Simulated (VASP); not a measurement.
Here is the system:

```xyz
2
Lattice="0.0000 3.1078 3.1078 3.1078 0.0000 3.1078 3.1078 3.1078 0.0000" Properties=species:S:1:pos:R:3 pbc="T T T"
Sr     0.0000     0.0000     0.0000
Se     3.1078     3.1078     3.1078
```

The numbers are results of r2SCAN meta-GGA, VASP's PBE PAW potentials (set 64) (plane waves; VASP 6.6.1), not measurements. Settings: 520 eV cut-off, 7×7×7 Γ-centred mesh, Gaussian smearing of 0.050 eV, potentials Sr_sv Se.

### Question
What does the run give for the energy per atom (σ→0), pressure?

### Answer

```yaml
energy per atom (σ→0): -17.076 eV/atom
pressure: 1.46 GPa
```

Only differences to runs with the same potentials and settings are physical.

The compound is SrSe in the rock salt structure. This cell is one point of a volume scan, at 0.97 of the reference volume.
